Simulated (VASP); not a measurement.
VASP ran on this input.

**POSCAR**
```
VN
1
    0.0000000000     2.0700000000     2.0700000000
    2.0700000000     0.0000000000     2.0700000000
    2.0700000000     2.0700000000     0.0000000000
V N
1 1
Direct
  0.0000000000   0.0000000000   0.0000000000
  0.5000000000   0.5000000000   0.5000000000
```

INCAR:
```
SYSTEM = VN
PREC = Accurate
ENCUT = 520
EDIFF = 1E-6
NELM = 100
ALGO = Normal
LREAL = .FALSE.
LASPH = .TRUE.
ISMEAR = 0
SIGMA = 0.001
GGA = PE
LMAXMIX = 4
LWAVE = .FALSE.
LCHARG = .FALSE.
ISIF = 2
```

### KPOINTS
```
Automatic mesh
0
Gamma
3 3 3
0 0 0
```

POTCAR, in this order: V_sv N (PBE.64 set). Program: vasp_std.

The resulting files:

standard output:
```
 POSCAR found type information on POSCAR V N
 POSCAR found :  2 types and       2 ions
 Reading from existing POTCAR
 Reading from existing POTCAR
 LDA part: xc-table for (Slater+PW92), standard interpolation
 POSCAR, INCAR and KPOINTS ok, starting setup
 WAVECAR not read
 entering main loop
       N       E                     dE             d eps       ncg     rms          rms(c)
DAV:   1     0.146296406598E+03    0.14630E+03   -0.97915E+03   104   0.154E+03
DAV:   2    -0.161406970505E+02   -0.16244E+03   -0.15516E+03   114   0.415E+02
DAV:   3    -0.242918265923E+02   -0.81511E+01   -0.81053E+01   109   0.942E+01
DAV:   4    -0.244071986315E+02   -0.11537E+00   -0.11533E+00   124   0.112E+01
DAV:   5    -0.244087855054E+02   -0.15869E-02   -0.15869E-02   122   0.112E+00    0.291E+01
DAV:   6    -0.201697973483E+02    0.42390E+01   -0.35461E+01   122   0.738E+01    0.116E+01
DAV:   7    -0.192393698024E+02    0.93043E+00   -0.12212E+01   109   0.405E+01    0.100E+01
DAV:   8    -0.189767192323E+02    0.26265E+00   -0.95060E-01   117   0.149E+01    0.119E+00
DAV:   9    -0.189702740837E+02    0.64451E-02   -0.31702E-02   104   0.247E+00    0.473E-01
DAV:  10    -0.189696897825E+02    0.58430E-03   -0.36826E-03   114   0.671E-01    0.260E-01
DAV:  11    -0.189695375408E+02    0.15224E-03   -0.12937E-03   104   0.534E-01    0.752E-02
DAV:  12    -0.189695168756E+02    0.20665E-04   -0.42410E-05   104   0.101E-01    0.686E-02
DAV:  13    -0.189694974578E+02    0.19418E-04   -0.73801E-05   104   0.128E-01    0.594E-03
DAV:  14    -0.189694975288E+02   -0.70965E-07   -0.11223E-06    67   0.131E-02

 -----------------------------------------------------------------------------
|                                                                             |
|           W    W    AA    RRRRR   N    N  II  N    N   GGGG   !!!           |
|           W    W   A  A   R    R  NN   N  II  NN   N  G    G  !!!           |
|           W    W  A    A  R    R  N N  N  II  N N  N  G       !!!           |
|           W WW W  AAAAAA  RRRRR   N  N N  II  N  N N  G  GGG   !            |
|           WW  WW  A    A  R   R   N   NN  II  N   NN  G    G                |
|           W    W  A    A  R    R  N    N  II  N    N   GGGG   !!!           |
|                                                                             |
|     Your highest band is occupied at some k-points! Unless you are          |
|     performing a calculation for an insulator or semiconductor, without     |
|     unoccupied bands, you have included TOO FEW BANDS!! Please increase     |
|     the parameter NBANDS in file INCAR to ensure that the highest band      |
|     is unoccupied at all k-points. It is always recommended to include      |
|     a few unoccupied bands to accelerate the convergence of                 |
|     molecular-dynamics runs (even for insulators or semiconductors),        |
|     since the presence of unoccupied bands improves wavefunction            |
|     prediction and helps to suppress 'band-crossings'.                      |
|                                                                             |
 -----------------------------------------------------------------------------

   1 F= -.18969498E+02 E0= -.18969364E+02  d E =-.266313E-03
```

File OUTCAR:
```
------------------------ aborting loop because EDIFF is reached ----------------------------------------
  FORCE on cell =-STRESS in cart. coord.  units (eV):
  Direction    XX          YY          ZZ          XY          YZ          ZX
  --------------------------------------------------------------------------------------
  Total        0.0685010      0.0685010      0.0685010     -0.0000000      0.0000000      0.0000000
  in kB        6.1868030      6.1868030      6.1868030     -0.0000000      0.0000000      0.0000000
  external PRESSURE =       6.1868030 kB  Pullay stress =       0.0000000 kB
  volume of cell :       17.74
      direct lattice vectors                 reciprocal lattice vectors
     0.000000000  2.070000000  2.070000000    -0.241545894  0.241545894  0.241545894
     2.070000000  0.000000000  2.070000000     0.241545894 -0.241545894  0.241545894
     2.070000000  2.070000000  0.000000000     0.241545894  0.241545894 -0.241545894
  FREE ENERGIE OF THE ION-ELECTRON SYSTEM (eV)
  ---------------------------------------------------
  free  energy   TOTEN  =       -18.9694975288 eV

  energy  without entropy=      -18.9692312154  energy(sigma->0) =      -18.96936437
```
(Selected blocks of OUTCAR.)

Problem. From input and log, find the fault in this run and mend it.

Solution. The cause: a metal was run with a tiny SIGMA on a coarse mesh. The run ends without an error. Against the sound run, the energy per atom (σ→0) goes up by 0.164 eV/atom; the pressure rises by 5.13 GPa. To mend it, set ISMEAR = 1, set SIGMA = 0.1, correct KPOINTS.
**KPOINTS**
```
Automatic mesh
0
Gamma
11 11 11
0 0 0
```
The mended run (PBE GGA, plane waves, VASP's PBE PAW potentials (set 64)) converges, and its OSZICAR ends with
```
   1 F= -.19296447E+02 E0= -.19296492E+02  d E =0.135300E-03
```

The compound is VN in the rock salt structure, which distorts at low temperature. The cell was not relaxed at this level. The run is not spin-polarised, so no magnetic state was tried. VASP warned that the highest band is occupied, so more bands are needed.
